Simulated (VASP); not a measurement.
# SnS monolayer and its bilayer, part 3 of 6

What are the lattice, gap and band positions of SnS monolayer, and what does a second sheet change?

VASP 6.6.1, plane waves and PAW; the level of theory is named at each step.

So far, least gap on mesh and path (eV): step 4 (vacuum level and density of states) 1.38.

## Step 5: The slab in a field, field -0.1

Level of this step: optB86b-vdW; plane waves and PAW (Sn, S) (VASP).

A field across the slab, with the atoms held, gives the electronic response: the dipole changes linearly with the field, and the energy has a linear term from the slab's own dipole and a quadratic one from its polarisability.

File INCAR:

```
SYSTEM = SnS
PREC = Normal
ENCUT = 350
EDIFF = 1E-06
NELM = 120
ISMEAR = 0
SIGMA = 0.03
LREAL = .FALSE.
ALGO = Fast
GGA = MK
AGGAC = 0
LUSE_VDW = .TRUE.
PARAM1 = 0.1234
PARAM2 = 1
LASPH = .TRUE.
NBANDS = 16
LORBIT = 11
LWAVE = .FALSE.
LCHARG = .FALSE.
KPAR = 4
IDIPOL = 3
LDIPOL = .TRUE.
DIPOL = 0.5 0.5 0.5
EFIELD = -0.1
```

File POSCAR:

```
SnS
1.0
    4.1421318310      0.0000000000      0.0000000000
    0.0000000000      4.0561850646      0.0000000000
    0.0000000000      0.0000000000     22.0000000000
Sn S
2 2
Direct
    0.0869687100      0.0000000000      0.5670216501
    0.5869687100      0.5000000000      0.4329783499
    0.5330312900      0.5000000000      0.5498924463
    0.0330312900      0.0000000000      0.4501075537
```

File KPOINTS:

```
Automatic mesh
0
Gamma
7 8 1
0 0 0
```

The projector-augmented-wave data sets are Sn and S (PBE family, release 64).

Started as:

```console
mpirun -np 4 vasp_std
```

Output:

```text
[... set-up lines as in an earlier step ...]
 entering main loop
       N       E                     dE             d eps       ncg     rms          rms(c)
DAV:   1     0.130961984358E+03    0.13096E+03   -0.49140E+03   640   0.629E+02
DAV:   2     0.106454689415E+02   -0.12032E+03   -0.11397E+03   976   0.132E+02
DAV:   3    -0.963899349770E+01   -0.20284E+02   -0.20075E+02   816   0.644E+01
DAV:   4    -0.102973383856E+02   -0.65834E+00   -0.65550E+00   880   0.145E+01
DAV:   5    -0.103121122000E+02   -0.14774E-01   -0.14769E-01   864   0.219E+00    0.777E+00
RMM:   6    -0.946090044128E+01    0.85121E+00   -0.14676E+00   679   0.495E+00    0.513E+00
RMM:   7    -0.945188821208E+01    0.90122E-02   -0.55652E-01   730   0.314E+00    0.216E+00
RMM:   8    -0.942790017197E+01    0.23988E-01   -0.93709E-02   736   0.160E+00    0.368E-01
RMM:   9    -0.942341567597E+01    0.44845E-02   -0.93786E-03   831   0.585E-01    0.106E-01
RMM:  10    -0.942086522401E+01    0.25505E-02   -0.44248E-03   831   0.318E-01    0.717E-02
RMM:  11    -0.941871911039E+01    0.21461E-02   -0.26827E-03   840   0.224E-01    0.471E-02
RMM:  12    -0.941737615655E+01    0.13430E-02   -0.13259E-03   861   0.162E-01    0.275E-02
RMM:  13    -0.941736167271E+01    0.14484E-04   -0.51285E-04   839   0.113E-01    0.152E-02
RMM:  14    -0.941733440109E+01    0.27272E-04   -0.19273E-04   811   0.931E-02    0.132E-02
RMM:  15    -0.941738104234E+01   -0.46641E-04   -0.10201E-04   816   0.686E-02    0.391E-03
RMM:  16    -0.941744287521E+01   -0.61833E-04   -0.24319E-05   782   0.272E-02    0.286E-03
RMM:  17    -0.941748812178E+01   -0.45247E-04   -0.15885E-05   753   0.195E-02    0.130E-03
RMM:  18    -0.941752191923E+01   -0.33797E-04   -0.78636E-06   710   0.104E-02    0.683E-04
RMM:  19    -0.941753220722E+01   -0.10288E-04   -0.21721E-06   661   0.601E-03    0.532E-04
RMM:  20    -0.941753494054E+01   -0.27333E-05   -0.99196E-07   641   0.374E-03    0.215E-04
RMM:  21    -0.941753517132E+01   -0.23079E-06   -0.28105E-07   480   0.193E-03
   1 F= -.94175352E+01 E0= -.94175352E+01  d E =-.459206E-13
```

Wall time 78 s (4 MPI ranks of AMD EPYC 7R43, shared host); peak memory 1.8 GiB.

From OUTCAR (step 5):

```text
   NELECT =      20.0000    total number of electrons

 dipolmoment           0.000000      0.000000     -0.051185 electrons x Angstroem

 E-fermi :  -2.2232

 k-point     1 :       0.0000    0.0000    0.0000
  band No.  band energies     occupation
    ...
      6      -5.4925      2.00000
      7      -5.4630      2.00000
      8      -4.0699      2.00000
      9      -4.0466      2.00000
     10      -2.3659      2.00000
     11      -0.9427      0.00000
     12       0.9441      0.00000
     13       1.4207      0.00000
     14       1.7392      0.00000
     15       2.0817      0.00000
    ...

Total vdW correction in eV:      6.1131817

  Total        0.0479067     -0.0062746      0.0033938      0.0000000      0.0000000     -0.0003929
  in kB        0.2076548     -0.0271976      0.0147105      0.0000000      0.0000000     -0.0017028
  external PRESSURE =       0.0650559 kB  Pullay stress =       0.0000000 kB

 POSITION                                       TOTAL-FORCE (eV/Angst)
 -----------------------------------------------------------------------------------
      0.36024      0.00000     12.47448        -0.010285      0.000000      0.034816
      2.43130      2.02809      9.52552        -0.004390      0.000000      0.019012
      2.20789      2.02809     12.09763         0.011121      0.000000     -0.028062
      0.13682      0.00000      9.90237         0.003554      0.000000     -0.025765
 -----------------------------------------------------------------------------------
    total drift:                                0.002055      0.000000      0.000155

  FREE ENERGIE OF THE ION-ELECTRON SYSTEM (eV)
  ---------------------------------------------------
  free  energy   TOTEN  =        -9.4175351713 eV

  energy  without entropy=       -9.4175351713  energy(sigma->0) =       -9.41753517

Total vdW correction in eV:      6.1131797

 vacuum level on the upper side and lower side of the slab         2.703         1.130

[... 9 parts as in an earlier step ...]

[... 8 further parts left out ...]
```

Numbers from this step:

```
free energy (TOTEN)            : -9.418 eV
Fermi energy                   : -2.223 eV
dipole moment                  : 0, 0, -0.05119 e·Å
gap on the k-mesh              : 1.423 eV
least direct gap on the k-mesh : 1.423 eV
```

VASP counts the dipole in electrons times Å, so a positive number points the physical dipole along −c. A positive EFIELD is likewise a physical field along −c.

Energy at zero smearing: -9.41754 eV.

## Step 6: The slab in a field, field 0.1

INCAR, as its differences from that of step 5:

```diff
@@ -23,2 +23,2 @@
 DIPOL = 0.5 0.5 0.5
-EFIELD = -0.1
+EFIELD = 0.1
```

POSCAR is that of step 5.

KPOINTS is that of step 5.

Started as:

```console
mpirun -np 4 vasp_std
```

Output:

```text
[... set-up lines as in an earlier step ...]
 entering main loop
       N       E                     dE             d eps       ncg     rms          rms(c)
DAV:   1     0.130949461100E+03    0.13095E+03   -0.49159E+03   640   0.629E+02
DAV:   2     0.100521428288E+02   -0.12090E+03   -0.11425E+03  1008   0.132E+02
DAV:   3    -0.967277667449E+01   -0.19725E+02   -0.19535E+02   832   0.642E+01
DAV:   4    -0.102977189381E+02   -0.62494E+00   -0.62260E+00   848   0.140E+01
[...]
RMM:  19    -0.941753261205E+01   -0.10705E-04   -0.24261E-06   660   0.605E-03    0.340E-04
RMM:  20    -0.941753477332E+01   -0.21613E-05   -0.11618E-06   647   0.375E-03    0.168E-04
RMM:  21    -0.941753493076E+01   -0.15744E-06   -0.33748E-07   495   0.199E-03
   1 F= -.94175349E+01 E0= -.94175349E+01  d E =-.461442E-13
```

The job ended after 78 s (4 MPI ranks; peak memory 1.8 GiB).

Parts of OUTCAR (step 6):

```text
  Total        0.0479500     -0.0062280      0.0035018      0.0000000      0.0000000      0.0003962
  in kB        0.2078428     -0.0269955      0.0151786      0.0000000      0.0000000      0.0017174
  external PRESSURE =       0.0653420 kB  Pullay stress =       0.0000000 kB

 POSITION                                       TOTAL-FORCE (eV/Angst)
 -----------------------------------------------------------------------------------
      0.36024      0.00000     12.47448        -0.004394      0.000000     -0.019007
      2.43130      2.02809      9.52552        -0.010291      0.000000     -0.034820
      2.20789      2.02809     12.09763         0.003551      0.000000      0.025787
      0.13682      0.00000      9.90237         0.011134      0.000000      0.028039
 -----------------------------------------------------------------------------------
    total drift:                                0.002073      0.000000     -0.000173

  FREE ENERGIE OF THE ION-ELECTRON SYSTEM (eV)
  ---------------------------------------------------
  free  energy   TOTEN  =        -9.4175349308 eV

  energy  without entropy=       -9.4175349308  energy(sigma->0) =       -9.41753493

[... 2 parts as in an earlier step ...]

[... 1 further part left out ...]
[key lines of the parts left out:]
E-fermi :  -2.2233
```

Numbers from this step:

* dipole moment: 0, 0, 0.05119 e·Å

Energy at zero smearing: -9.41753 eV.

## Step 7: With spin-orbit coupling

This step: optB86b-vdW, spin-orbit coupling; plane waves and PAW (Sn, S) (VASP 6.6.1).

For heavy elements spin-orbit coupling shifts the highest filled levels.

INCAR, as its differences from that of step 6:

```diff
@@ -15,4 +15,7 @@
 LASPH = .TRUE.
-NBANDS = 16
-LORBIT = 11
+LNONCOLLINEAR = .TRUE.
+MAGMOM = 0 0 0 0 0 0 0 0 0 0 0 0
+NBANDS = 32
+GGA_COMPAT = .FALSE.
+LSORBIT = .TRUE.
 LWAVE = .FALSE.
@@ -23,2 +26 @@
 DIPOL = 0.5 0.5 0.5
-EFIELD = 0.1
```

POSCAR is that of step 6.

KPOINTS is that of step 6.

File KPOINTS_OPT:

```
Line mode
14
Line-mode
Reciprocal
  0.00000000   0.00000000   0.00000000 GAMMA
 -0.50000000   0.00000000   0.00000000 X

 -0.50000000   0.00000000   0.00000000 X
 -0.50000000  -0.50000000   0.00000000 S

 -0.50000000  -0.50000000   0.00000000 S
  0.00000000  -0.50000000   0.00000000 Y

  0.00000000  -0.50000000   0.00000000 Y
  0.00000000   0.00000000   0.00000000 GAMMA

  0.00000000   0.00000000   0.00000000 GAMMA
 -0.50000000  -0.50000000   0.00000000 S
```

Started as:

```console
mpirun -np 4 vasp_ncl
```

Output:

```text
[... set-up lines as in an earlier step ...]
 entering main loop
       N       E                     dE             d eps       ncg     rms          rms(c)
DAV:   1     0.133830812154E+03    0.13383E+03   -0.47632E+03  2240   0.632E+02
DAV:   2     0.137926673715E+02   -0.12004E+03   -0.11400E+03  3456   0.136E+02
DAV:   3    -0.920698230433E+01   -0.23000E+02   -0.22623E+02  2840   0.660E+01
DAV:   4    -0.103025837736E+02   -0.10956E+01   -0.10861E+01  2888   0.177E+01
DAV:   5    -0.103325634674E+02   -0.29980E-01   -0.29950E-01  2832   0.297E+00    0.782E+00
RMM:   6    -0.950525055930E+01    0.82731E+00   -0.14231E+00  2338   0.490E+00    0.515E+00
RMM:   7    -0.949630178948E+01    0.89488E-02   -0.53190E-01  2525   0.310E+00    0.215E+00
RMM:   8    -0.947135664314E+01    0.24945E-01   -0.75183E-02  2666   0.147E+00    0.559E-01
RMM:   9    -0.946978522768E+01    0.15714E-02   -0.77700E-03  2948   0.576E-01    0.241E-01
RMM:  10    -0.946799887790E+01    0.17863E-02   -0.40704E-03  2904   0.299E-01    0.105E-01
RMM:  11    -0.946491031965E+01    0.30886E-02   -0.30385E-03  2939   0.244E-01    0.437E-02
RMM:  12    -0.946404232082E+01    0.86800E-03   -0.12515E-03  2970   0.140E-01    0.506E-02
RMM:  13    -0.946264083479E+01    0.14015E-02   -0.83562E-04  3080   0.114E-01    0.201E-02
RMM:  14    -0.946220453137E+01    0.43630E-03   -0.29974E-04  3208   0.604E-02    0.182E-02
RMM:  15    -0.946215558824E+01    0.48943E-04   -0.65603E-05  2692   0.387E-02    0.991E-03
RMM:  16    -0.946254092845E+01   -0.38534E-03   -0.35038E-05  3038   0.253E-02    0.387E-03
RMM:  17    -0.946262370265E+01   -0.82774E-04   -0.19217E-05  2809   0.138E-02    0.193E-03
RMM:  18    -0.946265006657E+01   -0.26364E-04   -0.48375E-06  2464   0.839E-03    0.118E-03
RMM:  19    -0.946265315658E+01   -0.30900E-05   -0.60491E-07  1976   0.392E-03    0.954E-04
RMM:  20    -0.946265596345E+01   -0.28069E-05   -0.98179E-07  2464   0.588E-03    0.483E-04
RMM:  21    -0.946265611319E+01   -0.14974E-06   -0.26306E-07  2188   0.241E-03
   1 F= -.94626561E+01 E0= -.94626561E+01  d E =-.380533E-13  mag=     0.0000     0.0000    -0.0000
 Start KPOINTS_OPT (optional k-point list driver)
k-point batch [1-35\70]
       N       E                     dE             ncg
DAV:   1    -0.496653078688E+03   -0.13044E+05     2240
DAV:   2    -0.444976547567E+04   -0.39531E+04     3376
DAV:   3    -0.516430900216E+04   -0.71454E+03     2856
DAV:   4    -0.519601691472E+04   -0.31708E+02     2976
DAV:   5    -0.519685474360E+04   -0.83783E+00     2872
DAV:   6    -0.519688017989E+04   -0.25436E-01     3056
DAV:   7    -0.519688118205E+04   -0.10022E-02     2904
DAV:   8    -0.519688123541E+04   -0.53356E-04     3144
DAV:   9    -0.519688123767E+04   -0.22580E-05     2120
DAV:  10    -0.519688123782E+04   -0.15590E-06     1752
k-point batch [36-70\70]
       N       E                     dE             ncg
DAV:   1    -0.544079593660E+03   -0.98569E+04     2240
DAV:   2    -0.435598553289E+04   -0.38119E+04     3376
DAV:   3    -0.509138686176E+04   -0.73540E+03     2904
DAV:   4    -0.512441629537E+04   -0.33029E+02     3008
DAV:   5    -0.512528067877E+04   -0.86438E+00     2952
DAV:   6    -0.512530838011E+04   -0.27701E-01     3160
DAV:   7    -0.512530927602E+04   -0.89590E-03     3008
DAV:   8    -0.512530931186E+04   -0.35845E-04     3080
DAV:   9    -0.512530931306E+04   -0.12017E-05     2176
DAV:  10    -0.512530931321E+04   -0.14287E-06     1856
```

The job ended after 4.9 min (4 MPI ranks; peak memory 3.7 GiB).

From OUTCAR (step 7):

```text
   k-points           NKPTS =     35   k-points in BZ     NKDIM =     35   number of bands    NBANDS=     32

   NELECT =      20.0000    total number of electrons

 E-fermi :  -2.2254

 k-point     1 :       0.0000    0.0000    0.0000
  band No.  band energies     occupation
    ...
     16      -4.1267      1.00000
     17      -4.0087      1.00000
     18      -4.0087      1.00000
     19      -2.3686      1.00000
     20      -2.3686      1.00000
     21      -0.9526      0.00000
     22      -0.9526      0.00000
     23       0.9354      0.00000
     24       0.9362      0.00000
     25       1.4119      0.00000
    ...

Total vdW correction in eV:      6.1136345

  Total        0.0472812     -0.0114265     -0.0170557      0.0000000      0.0000000      0.0000000
  in kB        0.2049438     -0.0495289     -0.0739291      0.0000000      0.0000000      0.0000000
  external PRESSURE =       0.0271619 kB  Pullay stress =       0.0000000 kB

 POSITION                                       TOTAL-FORCE (eV/Angst)
 -----------------------------------------------------------------------------------
      0.36024      0.00000     12.47448        -0.004358      0.000000      0.003780
      2.43130      2.02809      9.52552        -0.004358      0.000000     -0.003780
      2.20789      2.02809     12.09763         0.004358      0.000000     -0.006879
      0.13682      0.00000      9.90237         0.004358      0.000000      0.006879
 -----------------------------------------------------------------------------------
    total drift:                                0.002199      0.000000     -0.000000

  FREE ENERGIE OF THE ION-ELECTRON SYSTEM (eV)
  ---------------------------------------------------
  free  energy   TOTEN  =        -9.4626561132 eV

  energy  without entropy=       -9.4626561132  energy(sigma->0) =       -9.46265611

Total vdW correction in eV:      6.1136470

 vacuum level on the upper side and lower side of the slab         1.413         1.413

 Spin-Orbit-Coupling matrix elements
 Ion:    1  E_soc:     -0.0463976
 Ion:    2  E_soc:     -0.0463976
 Ion:    3  E_soc:     -0.0022483
 Ion:    4  E_soc:     -0.0022483

[... 8 parts as in an earlier step ...]

[... 8 further parts left out ...]
```

This step gave:

| Quantity | Value |
| --- | --- |
| free energy (TOTEN) | -9.463 eV |
| Fermi energy | -2.225 eV |
| least gap on mesh and path | 1.366 eV |
| least direct gap on mesh and path | 1.416 eV |
| dipole moment | 0, 0, 0 e·Å |

On-site spin-orbit energy by atom:

```tsv
atom	on-site spin-orbit energy (eV)
Sn1	-0.0464
Sn2	-0.0464
S3	-0.0022
S4	-0.0022
```

Electronic bands along the path, in eV, zero at the valence-band top; v1 is the highest filled band, c1 the lowest empty one:

```tsv
point	v4	v3	v2	v1	c1	c2	c3	c4
Γ	-1.69	-1.69	-0.05	-0.05	1.37	1.37	3.25	3.25
0.46 of the way	-0.66	-0.66	-0.46	-0.46	1.86	1.86	2.54	2.54
X	-0.39	-0.39	-0.39	-0.39	1.91	1.91	1.91	1.91
0.46 of the way	-1.28	-1.28	-1.19	-1.19	2.44	2.44	2.62	2.62
S	-1.63	-1.63	-1.60	-1.60	3.59	3.59	3.68	3.68
0.54 of the way	-1.36	-1.32	-1.30	-1.25	2.38	2.44	2.56	2.57
Y	-0.50	-0.50	-0.46	-0.46	1.81	1.81	1.91	1.91
0.46 of the way	-0.63	-0.56	-0.50	-0.49	1.97	1.97	2.24	2.29
Γ	-1.69	-1.69	-0.05	-0.05	1.37	1.37	3.25	3.25
0.46 of the way	-1.00	-0.99	-0.33	-0.32	2.02	2.05	2.67	2.69
S	-1.63	-1.63	-1.60	-1.60	3.59	3.59	3.68	3.68
```

On this path the gap is indirect, 1.37 eV, with the valence top between Γ and X and the conduction bottom at Γ. The least direct gap is 1.42 eV.

(Part 3 of 6 ends here.)

[Lines on the potential files, build, host, timing and source positions are cut from VASP's logs without a mark.]

[Logs are printed without paths, hosts, clocks, repeated set-up lines and the standing remarks that a program may print on its own settings, such as how far it seeks lower states.]

[Hosts, paths, dates, database ids (printed as entryN), source tags and the programs' standing remarks are cut or masked in the printed files.]

[Runs that stopped without an error message from VASP are left out.]

[In band tables of VASP the shares of atoms and orbitals are scaled to a sum of 1 inside the atoms' spheres.]
